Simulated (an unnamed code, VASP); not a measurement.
# PtSeS: VASP beside the unnamed code

Wanted: the spread between two codes on one cell, functional and k mesh. The structure shown is the start of the unnamed-code relaxation below; VASP solves that cell, so the two are compared at the walk's first step.

Calculated with the unnamed code; plane waves, with VASP 6.6.1 beside it; PBEsol with D3(BJ).

### 1. Starting point

The cell holds 6 atoms: 2 Pt, 2 S and 2 Se. Its edges and angles: a = 3.660 Å, b = 3.660 Å, c = 43.400 Å, α = 90.0°, β = 90.0°, γ = 120.0°. Vacuum lies along c.

### 2. The unnamed code: relaxation, PBEsol with D3(BJ)

The unnamed code runs on its PAW soft_1 files.

The two programs are compared at the cell with which this relaxation starts, whose forces are those of its first step.

input.yaml reads:

```yaml
crystal:
  lattice:
    - [3.66, 0.0, 0.0]
    - [-1.83, 3.1696529779, 0.0]
    - [0.0, 0.0, 43.4]
  atoms:
    - { symbol: Pt, position: [0.0, 0.0, 0.4359447004] }
    - { symbol: S, position: [0.3333333333, 0.6666666667, 0.465437788] }
    - { symbol: Se, position: [0.6666666667, 0.3333333333, 0.4064516129] }
    - { symbol: Pt, position: [0.6666666667, 0.3333333333, 0.5640552996] }
    - { symbol: S, position: [0.3333333333, 0.6666666667, 0.534562212] }
    - { symbol: Se, position: [0.0, 0.0, 0.5935483871] }
  periodic: [true, true, false]
kpoints:
  mp_grid: { grid: [6, 6, 1] }
hamiltonian:
  xc: pbesol
  dispersion: d3bj
  pseudopotentials: { kind: paw, paw: { folder: soft_1 }, xc_functional: pbe }
scf:
  occupations: { method: fermi_dirac, width: 0.02 }
relax:
  f_tol: 0.01
  max_steps: 100
  cell: {}
output:
  write_density: true
  write_potential: true
  elf: true
  volumetric_format: npy
```

Run with:

```bash
$ dft run input.yaml --threads 8 --pin off --max-ram 17510MiB --backend cpu --events-out ev --progress --plain --runs-dir out
```

Numbers of over 12 decimals in the logs are rounded to 6 here.

Output:

```text
Engine: dft, aarch64-unknown-linux-gnu
Pseudopotentials: kind: paw
Pseudopotential: Pt, paw, valence charge 18, recommended cutoff 420 eV (normal), soft_1/Pt.paw
Pseudopotential: S, paw, valence charge 6, recommended cutoff 420 eV (normal), soft_1/S.paw
Pseudopotential: Se, paw, valence charge 16, recommended cutoff 420 eV (normal), soft_1/Se.paw
Functional definition: PBEsol
  exchange = pbesol_x
  correlation = pbesol_c
Crystal: 6 atoms, lattice volume = 503.480 Å³
Basis set: ecut = 420 eV, 9769 PW (Γ), exchange–correlation on 50×50×600 points (8 copies of the dense FFT grid, shifted against one another)
Bands: 48, of which v1, the nominal top of the filled ones, is band 40 counted from 1 (39 counted from 0)
Symmetry: 12 space group operations
Space group: P-3m1 (ITA 164), of the structure as read, at distance tolerance 8.0e-5 Å
k-points: 7 of 36
Non-local potential: Pt, projectors of the file, l = 0: 3, l = 1: 2, l = 2: 2, l = 3: 1
Non-local potential: S, projectors of the file, l = 0: 2, l = 1: 2, l = 2: 1
Non-local potential: Se, projectors of the file, l = 0: 2, l = 1: 2, l = 2: 3, l = 3: 1
PAW form: soft (Blöchl's): semilocal exchange-correlation on the pseudo side does not see the compensation charge
PAW frozen core: Pt, regenerated for the run's functional, and the local potential with it (the file was generated under x = pbe(κ = 0.804, μ = 0.219515), c = pbe(β = 0.066725))
PAW frozen core: S, regenerated for the run's functional, and the local potential with it (the file was generated under x = pbe(κ = 0.804, μ = 0.219515), c = pbe(β = 0.066725))
PAW frozen core: Se, regenerated for the run's functional, and the local potential with it (the file was generated under x = pbe(κ = 0.804, μ = 0.219515), c = pbe(β = 0.066725))
PAW one-centre angular grid: Pt, 590 points (default); XC on 64 Gauss nodes
PAW one-centre angular grid: S, 110 points (default); XC on 64 Gauss nodes
PAW one-centre angular grid: Se, 590 points (default); XC on 64 Gauss nodes
Initial density: superposition of atomic densities (neutral atoms: chi_scale 0, normalization atom)
Initial wavefunctions: pseudopotential atomic-orbital guess
Functional: x = pbesol(κ = 0.804, μ = 0.123457), c = pbesol(β = 0.046)
SCF iter   1: F=—  HF=-37394.782541 eV  |F-HF|=—  |Δ(HF+E_count)|=         —  Δρ=4.35e-2  dr2=1.16e1  ethr=3.10e-3  ⟨swp⟩=17.3  Hψ=2269  notcnv=0
preconditioner: auto → Resta (q_TF=auto, 2.008 Å⁻¹)  ε∞=2.5  [insulator: Δε(μ)=1.376 eV  Ē_g=8.938 eV  σ=0.020 eV  W_gap=1.00  n_scr=56 (ndim 8)  ℏωp=11.0 eV  f_vac=0.727  D(μ)=0.00/eV (n_scr^D=0)  ε∞_Penn≈2.5  vacuum switching on, ρ_ref=5.8e-3 e/Å³]
SCF iter   2: F=—  HF=-37393.914164 eV  |F-HF|=—  |Δ(HF+E_count)|=   8.68e-1  Δρ=2.64e-2  dr2=8.51e0  ethr=3.10e-3  ⟨swp⟩=4.4  Hψ=943  notcnv=0  defer=28
SCF iter   3: F=—  HF=-37392.707260 eV  |F-HF|=—  |Δ(HF+E_count)|=    1.21e0  Δρ=1.04e-2  dr2=9.86e-1  ethr=3.10e-3  ⟨swp⟩=4.0  Hψ=696  notcnv=0  defer=18
SCF iter   4: F=—  HF=-37392.631887 eV  |F-HF|=—  |Δ(HF+E_count)|=   7.54e-2  Δρ=7.23e-3  dr2=2.30e-1  ethr=1.23e-3  ⟨swp⟩=3.4  Hψ=571  notcnv=0  defer=22
SCF iter   5: F=—  HF=-37392.614336 eV  |F-HF|=—  |Δ(HF+E_count)|=   1.76e-2  Δρ=3.17e-3  dr2=1.05e-1  ethr=2.87e-4  ⟨swp⟩=2.4  Hψ=481  notcnv=0  defer=22
SCF iter   6: F=—  HF=-37392.604247 eV  |F-HF|=—  |Δ(HF+E_count)|=   1.01e-2  Δρ=6.29e-4  dr2=5.04e-3  ethr=1.31e-4  ⟨swp⟩=3.0  Hψ=463  notcnv=0  defer=22
SCF iter   7: F=—  HF=-37392.604931 eV  |F-HF|=—  |Δ(HF+E_count)|=   6.85e-4  Δρ=1.85e-4  dr2=3.19e-4  ethr=6.30e-6  ⟨swp⟩=3.0  Hψ=619  notcnv=0  defer=22
SCF iter   8: F=—  HF=-37392.604937 eV  |F-HF|=—  |Δ(HF+E_count)|=   5.76e-6  Δρ=8.07e-5  dr2=4.76e-5  ethr=3.99e-7  ⟨swp⟩=3.3  Hψ=694  notcnv=0  defer=22
SCF iter   9: F=—  HF=-37392.604874 eV  |F-HF|=—  |Δ(HF+E_count)|=   6.31e-5  Δρ=5.00e-5  dr2=1.84e-5  ethr=5.95e-8  ⟨swp⟩=3.0  Hψ=671  notcnv=0  defer=22
SCF iter  10: F=—  HF=-37392.604869 eV  |F-HF|=—  |Δ(HF+E_count)|=   4.71e-6  Δρ=1.34e-5  dr2=2.61e-6  ethr=2.30e-8  ⟨swp⟩=3.1  Hψ=629  notcnv=0  defer=22
SCF iter  11: F=-37392.604869 eV  HF=-37392.604869 eV  |F-HF|=6.34e-8  |Δ(HF+E_count)|=   2.54e-7  Δρ=2.23e-6  dr2=9.25e-8  ethr=1.25e-10  ⟨swp⟩=14.0  Hψ=3560  notcnv=0
SCF 1 converged in 11 iterations: F = -37392.604869 eV  dr2 = 9.25e-8
  greatest PAW one-centre occupation: 1.000 electrons in one spin orbital (limit 2), on the Pt atom at site 3 (counted from 0), in its partial waves of l = 0
relax step   1: F+E_penalty+E_count = -37392.60486879 eV  Δ(F+E_penalty+E_count) = +0.000e0 eV  max|allowed force component| = 1.268e0 eV/Å  Δτ_max = 0.0000 Å  P = -6.445 N/m  Ω = 503.480 Å³  fix = [c, alpha, beta]  reactions: c +0.000 N/m  (11 SCF iters, dr2 threshold 1.00e-7 eV, accepted)
Crystal: 6 atoms, lattice volume = 488.242 Å³
[...]
preconditioner: auto → Resta (q_TF=auto, 2.021 Å⁻¹)  ε∞=2.5  [insulator: Δε(μ)=0.992 eV  Ē_g=9.214 eV  σ=0.020 eV  W_gap=1.00  n_scr=26 (ndim 8)  ℏωp=11.2 eV  f_vac=0.725  D(μ)=0.00/eV (n_scr^D=0)  ε∞_Penn≈2.5  vacuum switching on, ρ_ref=6.2e-3 e/Å³]
SCF iter   2: F=—  HF=-37392.818793 eV  |F-HF|=—  |Δ(HF+E_count)|=   6.28e-5  Δρ=1.89e-5  dr2=2.89e-7  ethr=1.43e-9  ⟨swp⟩=4.0  Hψ=919  notcnv=0
SCF iter   3: F=—  HF=-37392.818793 eV  |F-HF|=—  |Δ(HF+E_count)|=   2.12e-7  Δρ=5.07e-6  dr2=1.28e-7  ethr=3.62e-10  ⟨swp⟩=3.3  Hψ=648  notcnv=0
SCF iter   4: F=—  HF=-37392.818793 eV  |F-HF|=—  |Δ(HF+E_count)|=   1.09e-8  Δρ=1.67e-6  dr2=2.25e-8  ethr=1.60e-10  ⟨swp⟩=2.7  Hψ=607  notcnv=0
SCF iter   5: F=—  HF=-37392.818793 eV  |F-HF|=—  |Δ(HF+E_count)|=   2.65e-9  Δρ=5.38e-7  dr2=2.66e-9  ethr=2.81e-11  ⟨swp⟩=3.0  Hψ=596  notcnv=0
SCF iter   6: F=—  HF=-37392.818793 eV  |F-HF|=—  |Δ(HF+E_count)|=  4.73e-10  Δρ=3.10e-7  dr2=8.24e-10  ethr=3.32e-12  ⟨swp⟩=2.9  Hψ=591  notcnv=0
SCF iter   7: F=—  HF=-37392.818793 eV  |F-HF|=—  |Δ(HF+E_count)|=  1.53e-10  Δρ=1.32e-7  dr2=1.62e-10  ethr=1.03e-12  ⟨swp⟩=2.3  Hψ=533  notcnv=0
SCF iter   8: F=-37392.818793 eV  HF=-37392.818793 eV  |F-HF|=4.37e-11  |Δ(HF+E_count)|=  2.18e-10  Δρ=3.85e-8  dr2=5.90e-12  ethr=1.00e-12  ⟨swp⟩=12.3  Hψ=2490  notcnv=0
SCF 6 converged in 8 iterations: F = -37392.818793 eV  dr2 = 5.90e-12
relax step   6: F+E_penalty+E_count = -37392.81879343 eV  Δ(F+E_penalty+E_count) = +1.245e-3 eV  max|allowed force component| = 8.146e-3 eV/Å  Δτ_max = 0.0000 Å  P = -0.046 N/m  Ω = 483.907 Å³  fix = [c, alpha, beta]  reactions: c +0.000 N/m  stress off target by 4.61e-2 N/m on what of the cell is left free  SCF on the basis re-selected at this cell (its energy is not comparable with the rows above)  (8 SCF iters)
basis re-selected at this cell: Δ(F+E_penalty+E_count) = +1.245e-3 eV, ΔP = +0.002 N/m vs the last step (what re-selecting the basis moved, of the pressure what is left beyond the Pulay correction that the steps carried, after the strain that the cell walked since its last selection, with what the two solves' SCF thresholds leave and, on support functions, any second-order correction that the steps lacked; it is no measure of the basis error at this ecutwfc). The dense FFT grid was sized anew with the basis: this SCF ran on 24×24×300 points, the steps before it on 25×25×300, so part of this shift can come from that change (see relax.cell in the input reference). [rest of the remark cut]
WARN: The output density's exchange-correlation potential varies sharply where the density is thin. Do not read a vacuum level from v_tot or v_xc, or from such a field of the output density. On a cell that repeats whose density bears no net charge and no dipole along the vacuum's axis use v_es (v_loc + v_h of the components); under efield.dipole_correction with no amplitude use v_es + v_field, which holds any externa [...]
SCF converged after 8 iterations
Free energy (F): -37392.818793 eV
Harris-Foulkes:  -37392.818793 eV  (|F-HF|=4.37e-11)
Internal energy: -37392.818793 eV  (E = F + TS)
E sigma→0 (E₀):  -37392.818793 eV
Fermi energy:    -4.567412 eV
--- Per-component energies (eV) ---
  E_band       = -2642.591250
  E_kinetic    = 1625.230449
  E_local      = -375818.712972  (includes V_loc(G=0)·N_el)
  E_nonlocal   = -222.200732
  E_hartree    = 186849.704191
  E_xc         = -806.954018
  E_vxc        = -887.296368  (∫ρ·V_xc dr)
  E_paw        = -24049.084377  (= ΣΔE_a)
  E_vpaw       = -1039.021025  (= ΣTr[D̂ρ^β])
  E_aug_tail   = 0.001482  (compensation charges beyond the density's cutoff)
  E_ewald      = 175028.142279
  E_disp       = -1.659959  (pairwise vdW)
  E_core_change = 2.714865  (= ΣΔE_core)
  E_smearing   = -0.000000  (= −TS)
  E_closure    = 0.000000  (closes the sum)
  Σ components = -37392.818793   (vs F -37392.818793, Δ=0.00e0)
--- Forces (eV/Å), atoms counted from 1 ---
  atom   1  Pt     0.00000000     0.00000000    -0.00012692
  atom   2  S     -0.00000000     0.00000000    -0.00296099
  atom   3  Se     0.00000000    -0.00000000     0.00814631
  atom   4  Pt     0.00000000    -0.00000000     0.00012692
  atom   5  S      0.00000000    -0.00000000     0.00296099
  atom   6  Se    -0.00000000     0.00000000    -0.00814631
  max |Σ_I F_I| component: 4.63e-18 eV/Å
--- 2D stress c σ (N/m, compression-positive) ---
       -0.046144      -0.000000      -0.000000
       -0.000000      -0.046144      -0.000000
        0.000000       0.000000       0.000000
  P = ½ c Tr σ = -0.0461 N/m
--- Band table (eV; the first three rows and the last of 7) ---
  k-point 0: bands = [... 36 lower, -5.8008, -5.7193, -5.7193, -5.5889, -2.4890, -2.4890, -2.3725, -2.3725, ... 4 higher]
  k-point 1: bands = [... 36 lower, -5.9250, -5.8029, -5.7279, -5.0745, -3.8902, -3.6824, -2.8565, -2.7404, ... 4 higher]
  k-point 2: bands = [... 36 lower, -6.5453, -6.4864, -6.4387, -5.8943, -3.8209, -3.4044, -2.9204, -2.7881, ... 4 higher]
  k-point 6: bands = [... 36 lower, -6.6778, -6.6778, -6.6502, -6.1308, -4.0823, -3.7738, -3.4372, -3.4372, ... 4 higher]
  ° read free of the cell's end (the report's vacuum.weakly_bound_levels)
--- Relaxed structure (5 steps of the walk, 5 accepted, 1 SCFs on fresh bases) ---
  F+E_penalty+E_count = -37392.81879343 eV   max|allowed force component| = 8.146e-3 eV/Å   (the final SCF, on the basis selected at the relaxed cell)
  cell:  # Å, volume = 483.9068 Å³
    - [3.588151, 0.0, 0.0]
    - [-1.794075, 3.107430, 0.0]
    - [0.0, 0.0, 43.4]
  atoms:
    - { symbol: Pt, position: [0, 0, 0.434245] }
    - { symbol: S, position: [0.333333, 0.666667, 0.461858] }
    - { symbol: Se, position: [0.666667, 0.333333, 0.403364] }
    - { symbol: Pt, position: [0.666667, 0.333333, 0.565755] }
    - { symbol: S, position: [0.333333, 0.666667, 0.538142] }
    - { symbol: Se, position: [0, 0, 0.596636] }
```

Run time: 12 s. Hardware: 8 threads of Arm Neoverse V1, shared host; peak memory 1.2 GiB.

### 3. VASP: single point, PBEsol with D3(BJ), start cell, pair 1

The same cell, functional, mesh and smearing now go to VASP, with its own data sets.

Lines of VASP's logs that name or quote its potential files are left out.

INCAR reads:

```
SYSTEM = PtSeS
PREC = Accurate
ENCUT = 400
EDIFF = 1E-06
NELM = 120
ISMEAR = -1
SIGMA = 0.02
LREAL = .FALSE.
ALGO = Normal
GGA = PS
IVDW = 12
NBANDS = 28
LASPH = .TRUE.
LORBIT = 11
LWAVE = .FALSE.
LCHARG = .FALSE.
ISIF = 2
LDIPOL = .TRUE.
IDIPOL = 3
DIPOL = 0.5 0.5 0.5
LVHAR = .TRUE.
GGA_COMPAT = .FALSE.
EFERMI = MIDGAP
NELMDL = -8
KPAR = 2
```

POSCAR reads:

```
PtSeS
1.0
    3.6600000000      0.0000000000      0.0000000000
   -1.8300000000      3.1696530000      0.0000000000
    0.0000000000      0.0000000000     43.4000000000
Pt S Se
2 2 2
Direct
    0.0000000000      0.0000000000      0.4359447005
    0.6666666667      0.3333333333      0.5640552995
    0.3333333333      0.6666666667      0.4654377880
    0.3333333333      0.6666666667      0.5345622120
    0.6666666667      0.3333333333      0.4064516129
    0.0000000000      0.0000000000      0.5935483871
```

KPOINTS reads:

```
Automatic mesh
0
Gamma
6 6 1
0 0 0
```

Potentials, in the order of the species: Pt, S and Se (PBE family, release 64).

Run with:

```bash
$ mpirun -np 2 vasp_std
```

Output:

```text
[banner, memory and clock lines left out]
running    2 mpi-ranks, on    1 nodes
 distrk:  each k-point on    1 cores,    2 groups
 distr:  one band on    1 cores,    1 groups

 POSCAR found type information on POSCAR PtS Se
 POSCAR found :  3 types and       6 ions
|                                                                             |
|               ----> ADVICE to this user running VASP <----                  |
|                                                                             |
|     You enforced a specific xc type in the INCAR file but a different       |
|     [... a line on the potential file left out ...]
|     I HOPE YOU KNOW WHAT YOU ARE DOING!                                     |
|                                                                             |

 LDA part: xc-table for (Slater+PW92), standard interpolation
 POSCAR, INCAR and KPOINTS ok, starting setup
 FFT: planning ... GRIDC
 FFT: planning ... GRID_SOFT
 FFT: planning ... GRID
 WAVECAR not read
 entering main loop
       N       E                     dE             d eps       ncg     rms          rms(c)
DAV:   1     0.343429246027E+03    0.34343E+03   -0.13048E+04   392   0.944E+02
DAV:   2     0.121630253829E+02   -0.33127E+03   -0.31923E+03   608   0.201E+02
DAV:   3    -0.332119073569E+02   -0.45375E+02   -0.44382E+02   492   0.849E+01
DAV:   4    -0.346047409970E+02   -0.13928E+01   -0.13627E+01   524   0.161E+01
DAV:   5    -0.346324158663E+02   -0.27675E-01   -0.27647E-01   520   0.219E+00
DAV:   6    -0.346331157655E+02   -0.69990E-03   -0.69975E-03   536   0.372E-01
DAV:   7    -0.346331404994E+02   -0.24734E-04   -0.24734E-04   520   0.618E-02
DAV:   8    -0.346331419649E+02   -0.14655E-05   -0.14654E-05   456   0.137E-02    0.207E+01
DAV:   9    -0.329131550975E+02    0.17200E+01   -0.12588E+01   400   0.280E+01    0.131E+01
DAV:  10    -0.325463503087E+02    0.36680E+00   -0.40665E+00   404   0.165E+01    0.496E+00
DAV:  11    -0.323914330421E+02    0.15492E+00   -0.37838E-01   460   0.470E+00    0.144E+00
DAV:  12    -0.323743265882E+02    0.17106E-01   -0.98811E-02   428   0.235E+00    0.419E-01
DAV:  13    -0.323749010904E+02   -0.57450E-03   -0.96029E-03   504   0.518E-01    0.278E-01
DAV:  14    -0.323750923409E+02   -0.19125E-03   -0.67711E-04   488   0.148E-01    0.150E-01
[...]
DAV:  19    -0.323751517878E+02   -0.98067E-05   -0.69968E-07   272   0.424E-03    0.508E-03
DAV:  20    -0.323751809625E+02   -0.29175E-04   -0.44972E-06   344   0.739E-03    0.450E-03
DAV:  21    -0.323751830598E+02   -0.20973E-05   -0.21791E-07   260   0.234E-03    0.403E-03
DAV:  22    -0.323751926516E+02   -0.95918E-05   -0.42568E-07   268   0.246E-03    0.186E-03
DAV:  23    -0.323752025507E+02   -0.98991E-05   -0.70144E-07   292   0.304E-03    0.228E-03
DAV:  24    -0.323752050212E+02   -0.24705E-05   -0.59144E-08   264   0.119E-03    0.212E-03
DAV:  25    -0.323752079454E+02   -0.29242E-05   -0.14996E-07   260   0.137E-03    0.445E-04
DAV:  26    -0.323752086709E+02   -0.72554E-06   -0.20138E-08   252   0.686E-04
   1 F= -.34010319E+02 E0= -.34010319E+02  d E =-.763407E-10
```

From OUTCAR (step 3):

```text
ion  position               nearest neighbor table
   1  0.000  0.000  0.436-   3 2.47   3 2.47   5 2.47   5 2.47   3 2.47   5 2.47
   2  0.667  0.333  0.564-   4 2.47   4 2.47   6 2.47   6 2.47   4 2.47   6 2.47
   3  0.333  0.667  0.465-   1 2.47   1 2.47   1 2.47
   4  0.333  0.667  0.535-   2 2.47   2 2.47   2 2.47
   5  0.667  0.333  0.406-   1 2.47   1 2.47   1 2.47
   6  0.000  0.000  0.594-   2 2.47   2 2.47   2 2.47

  LATTYP: Found a hexagonal cell.
 ALAT       =     3.6600000000
 C/A-ratio  =    11.8579234973

 Subroutine GETGRP returns: Found 12 space group operations
 (whereof  6 operations were pure point group operations)

The static configuration has the point symmetry C_3v.
 The point group associated with its full space group is D_3d.

 Found      7 irreducible k-points:

   k-points           NKPTS =      7   k-points in BZ     NKDIM =      7   number of bands    NBANDS=     28

   dimension x,y,z NGX =    24 NGY =   24 NGZ =  288
   dimension x,y,z NGXF=    48 NGYF=   48 NGZF=  576

   ENCUT  =  400.0 eV  29.40 Ry    5.42 a.u.   5.97  5.97 70.77*2*pi/ulx,y,z

   NELECT =      44.0000    total number of electrons

 k-points in reciprocal lattice and weights: Automatic mesh
   0.00000000  0.00000000  0.00000000       0.028
   0.16666667  0.00000000  0.00000000       0.167
   0.33333333  0.00000000  0.00000000       0.167
   0.50000000 -0.00000000  0.00000000       0.083
   0.16666667  0.16666667  0.00000000       0.167
   0.33333333  0.16666667  0.00000000       0.333
   0.33333333  0.33333333  0.00000000       0.056

 dipolmoment           0.000000      0.000000     -0.000000 electrons x Angstroem

 average (electrostatic) potential at core
       1 -76.9755       2 -76.9755       3 -94.2690       4 -94.2690       5 -61.0714
       6 -61.0714

 E-fermi :  -1.9784

 k-point     1 :       0.0000    0.0000    0.0000
  band No.  band energies     occupation
    ...
     18      -3.4022      2.00000
     19      -3.4022      2.00000
     20      -3.2166      2.00000
     21      -3.2166      2.00000
     22      -2.8356      2.00000
     23      -0.2090      0.00000
     24      -0.2090      0.00000
     25      -0.0125      0.00000
     26      -0.0125      0.00000
     27       1.6473      0.00000
    ...

 k-point     2 :       0.1667    0.0000    0.0000
  band No.  band energies     occupation
    ...
     18      -3.3967      2.00000
     19      -3.3785      2.00000
     20      -3.2805      2.00000
     21      -3.2284      2.00000
     22      -2.4145      2.00000
     23      -1.4987      0.00000
     24      -1.2049      0.00000
     25      -0.5369      0.00000
     26      -0.3389      0.00000
     27       2.3947      0.00000
    ...

 k-point     3 :       0.3333    0.0000    0.0000
  band No.  band energies     occupation
    ...
     18      -4.2936      2.00000
     19      -4.0633      2.00000
     20      -3.9386      2.00000
     21      -3.9162      2.00000
     22      -3.2493      2.00000
     23      -1.4584      0.00000
     24      -0.8434      0.00000
     25      -0.6181      0.00000
     26      -0.3769      0.00000
     27       1.8651      0.00000
    ...

 Edisp (eV)   -1.63511

  Total      -4.74591    -4.74591    -2.26234     0.00000     0.00000    -0.00000
  in kB     -15.10247   -15.10247    -7.19921     0.00000     0.00000    -0.00000
  external pressure =      -12.47 kB  Pullay stress =        0.00 kB

  energy-cutoff  :      400.00
  volume of cell :      503.48
      direct lattice vectors                 reciprocal lattice vectors
     3.660000000  0.000000000  0.000000000     0.273224044  0.157745974  0.000000000
    -1.830000000  3.169653000  0.000000000     0.000000000  0.315491948  0.000000000
     0.000000000  0.000000000 43.400000000     0.000000000  0.000000000  0.023041475

 POSITION                                       TOTAL-FORCE (eV/Angst)
 -----------------------------------------------------------------------------------
      0.00000      0.00000     18.92000         0.000000     -0.000000      1.032861
      1.83000      1.05655     24.48000        -0.000000      0.000000     -1.032861
     -0.00000      2.11310     20.20000        -0.000000     -0.000000     -1.285521
     -0.00000      2.11310     23.20000         0.000000      0.000000      1.285521
      1.83000      1.05655     17.64000        -0.000000      0.000000      0.040074
      0.00000      0.00000     25.76000         0.000000     -0.000000     -0.040074
 -----------------------------------------------------------------------------------
    total drift:                                0.000000     -0.000000     -0.000000

  FREE ENERGIE OF THE ION-ELECTRON SYSTEM (eV)
  ---------------------------------------------------
  free  energy   TOTEN  =       -34.0103189376 eV

  energy  without entropy=      -34.0103189375  energy(sigma->0) =      -34.01031894

 vacuum level on the upper side and lower side of the slab         2.580         2.580

 total charge
# of ion       s       p       d       tot
------------------------------------------
    1        0.670   0.705   7.982   9.358
    2        0.670   0.705   7.982   9.358
    3        1.366   2.213   0.000   3.579
    4        1.366   2.213   0.000   3.579
    5        1.476   2.254   0.067   3.798
    6        1.476   2.254   0.067   3.798
--------------------------------------------------
tot          7.026  10.345  16.099  33.469

[... 3 further parts left out ...]
```

(Part 1 of 2 ends here.)

[Lines on the potential files, build, host, timing and source positions are cut from VASP's logs without a mark.]

[Logs are printed without paths, hosts, clocks, repeated set-up lines and the standing remarks that a program may print on its own settings, such as how far it seeks lower states.]

[Hosts, paths, dates, database ids (printed as entryN), source tags and the programs' standing remarks are cut or masked in the printed files.]

[VASP runs that did not converge can be left out without a line of their own.]
